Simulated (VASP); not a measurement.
# TlBi (P6_3/mmc) in VASP: a series of runs, part 2 of 2

VASP 6.6.1.

**4. Single point, PBEsol+D3(BJ)**

Contents of INCAR:

```
SYSTEM = TlBi
PREC = Accurate ; ENCUT = 520
EDIFF = 1E-6 ; ISMEAR = -1
SIGMA = 0.02 ; LREAL = .FALSE.
LASPH = .TRUE. ; NELM = 80
ALGO = Normal ; ISIF = 2
LWAVE = .FALSE. ; LCHARG = .FALSE.
GGA = PS ; IVDW = 12
NBANDS = 36
```

Contents of KPOINTS:

```
Automatic mesh
0
G
  6 6 2
  0 0 0
```

Contents of POSCAR:

```
TlBi
1.0
    4.1756547681      0.0000000000      0.0000000000
   -2.0878273840      3.6162231066      0.0000000000
    0.0000000000      0.0000000000      8.5852252948
Tl Bi
2 2
Direct
    0.0000000000      0.0000000000      0.0000000000
    0.0000000000      0.0000000000      0.5000000000
    0.3333333333      0.6666666667      0.2500000000
    0.6666666667      0.3333333333      0.7500000000
```

Potentials or basis: VASP PAW PBE potentials, release 64 (Tl_d, Bi_d).

Command:

```console
$ cat potpaw_PBE.64/Tl_d/POTCAR potpaw_PBE.64/Bi_d/POTCAR > POTCAR
$ mpirun -np 1 vasp_std > vasp.out
```

OUTCAR:

```text
SYSTEM = TlBi
   PREC = Accurate
   ENCUT = 520
   EDIFF = 1E-6
   ISMEAR = -1
   LREAL = .FALSE.
   LASPH = .TRUE.
   NELM = 80
   ISIF = 2
   GGA = PS
   IVDW = 12
 IVDW          = 12

 ion  position               nearest neighbor table
   1  0.000  0.000  0.000-   3 3.23   4 3.23   3 3.23   4 3.23   4 3.23   3 3.23
   2  0.000  0.000  0.500-   3 3.23   4 3.23   3 3.23   4 3.23   4 3.23   3 3.23
   3  0.333  0.667  0.250-   1 3.23   2 3.23   1 3.23   2 3.23   1 3.23   2 3.23
   4  0.667  0.333  0.750-   1 3.23   2 3.23   1 3.23   2 3.23   1 3.23   2 3.23

  LATTYP: Found a hexagonal cell.
 ALAT       =     4.1756547681
[... 738 lines left out ...]
  --------------------------------------------------------------------------------------
  -------------------------------------------------------------------------------------
  Total      -2.21823    -2.21823    -4.40581    -0.00000     0.00000     0.00000
  in kB     -27.41484   -27.41484   -54.45084    -0.00000     0.00000     0.00000
  external pressure =      -36.43 kB  Pullay stress =        0.00 kB

 VOLUME and BASIS-vectors are now :
 -----------------------------------------------------------------------------
  energy-cutoff  :      520.00
  volume of cell :      129.64
      direct lattice vectors                 reciprocal lattice vectors
     4.175654768  0.000000000  0.000000000     0.239483400  0.138265805  0.000000000
    -2.087827384  3.616223107  0.000000000     0.000000000  0.276531611  0.000000000
     0.000000000  0.000000000  8.585225295     0.000000000  0.000000000  0.116479180

 POSITION                                       TOTAL-FORCE (eV/Angst)
 -----------------------------------------------------------------------------------
      0.00000      0.00000      0.00000         0.000000      0.000000      0.000000
      0.00000      0.00000      4.29261         0.000000      0.000000      0.000000
     -0.00000      2.41082      2.14631        -0.000000      0.000000      0.000000
      2.08783      1.20541      6.43892        -0.000000     -0.000000      0.000000
 -----------------------------------------------------------------------------------
    total drift:                                0.000000      0.000000      0.000000

  FREE ENERGIE OF THE ION-ELECTRON SYSTEM (eV)
  ---------------------------------------------------
  free  energy   TOTEN  =       -14.8491905492 eV

  energy  without entropy=      -14.8451611046  energy(sigma->0) =      -14.84717583
```

OSZICAR:

```text
N       E                     dE             d eps       ncg     rms          rms(c)
DAV:   1     0.537124931082E+03    0.53712E+03   -0.28884E+04  1008   0.169E+03
DAV:   2     0.346644585549E+02   -0.50246E+03   -0.49119E+03  1016   0.460E+02
DAV:   3    -0.114764818106E+02   -0.46141E+02   -0.45509E+02  1184   0.149E+02
DAV:   4    -0.132011919229E+02   -0.17247E+01   -0.17115E+01  1164   0.284E+01
DAV:   5    -0.132796453347E+02   -0.78453E-01   -0.78447E-01  1400   0.617E+00    0.390E+00
DAV:   6    -0.132002807307E+02    0.79365E-01   -0.16676E-01  1160   0.297E+00    0.270E+00
DAV:   7    -0.131873053363E+02    0.12975E-01   -0.98680E-02  1168   0.236E+00    0.755E-01
DAV:   8    -0.131854146792E+02    0.18907E-02   -0.16469E-02  1060   0.887E-01    0.726E-02
DAV:   9    -0.131854249230E+02   -0.10244E-04   -0.56236E-04  1284   0.133E-01    0.278E-02
DAV:  10    -0.131854303719E+02   -0.54489E-05   -0.57737E-05  1244   0.571E-02    0.147E-02
DAV:  11    -0.131854287706E+02    0.16013E-05   -0.13581E-05   984   0.257E-02    0.619E-03
DAV:  12    -0.131854283358E+02    0.43482E-06   -0.17699E-06   728   0.784E-03
   1 F= -.14849191E+02 E0= -.14847176E+02  d E =-.402944E-02
```

stdout:

```text
POSCAR found type information on POSCAR TlBi
 POSCAR found :  2 types and       4 ions
 scaLAPACK will be used
 -----------------------------------------------------------------------------
|                                                                             |
|                                                                             |
|     You enforced a specific xc type in the INCAR file but a different       |
|     I HOPE YOU KNOW WHAT YOU ARE DOING!                                     |
|                                                                             |
 -----------------------------------------------------------------------------

 LDA part: xc-table for (Slater+PW92), standard interpolation
 POSCAR, INCAR and KPOINTS ok, starting setup
 FFT: planning ... GRIDC
 FFT: planning ... GRID_SOFT
 FFT: planning ... GRID
 WAVECAR not read
 entering main loop
```

It took 82 s on 1 thread of Intel Xeon 8259CL, shared host; peak memory 0.28 GiB.

Results:

```
Free energy                : -14.8492 eV
Pressure                   : -3.6 GPa
Band gap on the k mesh     : zero (bands 28 and 29 overlap by 3.52 eV)
Dispersion energy per atom : -0.416 eV
```

Caveat: the k points lie up to 0.37 Å⁻¹ apart, too coarse for converged energies and pressures of a metal; the PAW data sets were made with another functional, which shifts forces and pressure a little; spin-orbit coupling is left out, which moves the levels of the heavy elements.

**5. Single point, PBEsol+D4**

Contents of INCAR:

```
ALGO = Normal
EDIFF = 1E-7
ENCUT = 520
GGA = PS
ISIF = 2
ISMEAR = -1
IVDW = 13
LASPH = T
LCHARG = T
LELF = T
LREAL = F
LVHAR = T
LWAVE = F
NBANDS = 36
NELM = 80
PREC = Accurate
SIGMA = 0.02
```

Contents of KPOINTS:

```
k-points
0
Gamma
  6 6 2
```

POSCAR is that of step 4.

Command:

```console
$ cat potpaw_PBE.64/Tl_d/POTCAR potpaw_PBE.64/Bi_d/POTCAR > POTCAR
$ mpirun -np 1 vasp_std > vasp.out
```

Wall time 1.8 min (1 thread of Intel Xeon 8259CL, shared host); peak memory 0.27 GiB.

It converged, with:

| Property | Result |
| --- | --- |
| Free energy | -14.1750 eV |
| Pressure | -2.7 GPa |
| Band gap on the k mesh | zero (bands 28 and 29 overlap by 3.52 eV) |
| Dispersion energy per atom | -0.247 eV |

Stress tensor (GPa, compression positive):
```
-1.84  0.00  0.00
 0.00 -1.84  0.00
 0.00  0.00 -4.53
```

Levels at points of the mesh, in eV from the Fermi level:
```
           k point  band 25  band 26  band 27  band 28  band 29  band 30  band 31  band 32
(0.00, 0.00, 0.00)    -1.63     0.94     0.94     1.56     1.56     2.57     3.72     4.72
(0.50, 0.00, 0.00)    -3.83    -3.05    -0.96     0.42     0.78     0.87     1.37     2.62
(0.00, 0.00, 0.50)     0.75     0.75     1.23     1.23     1.23     1.23     4.62     4.62
(0.50, 0.00, 0.50)    -1.96    -1.96    -1.64    -1.64    -0.33    -0.33     3.42     3.42
```

Caveat: the k points lie up to 0.37 Å⁻¹ apart, too coarse for converged energies and pressures of a metal; the PAW data sets were made with another functional, which shifts forces and pressure a little; spin-orbit coupling is left out, which moves the levels of the heavy elements.

**6. The runs side by side**

| level | gap on the mesh (eV) | pressure (GPa) |
| --- | --- | --- |
| PBEsol | none | -1.5 |
| PBEsol+D3(BJ) | none | -3.6 |
| PBEsol+D4 | none | -2.7 |

Alike in all rows: task single point; potentials or basis VASP PAW PBE potentials, release 64 (Tl_d, Bi_d); no spin polarisation; cell as given; k mesh 6 × 6 × 2; cutoff (eV) 520; smearing fermi-dirac 0.02 eV.

Caveats: all runs use coarse meshes; the PAW data sets were made with another functional, which shifts forces and pressure a little; spin-orbit coupling is left out, which moves the levels of the heavy elements.

Absolute energies hang on the potentials; compare differences alone.
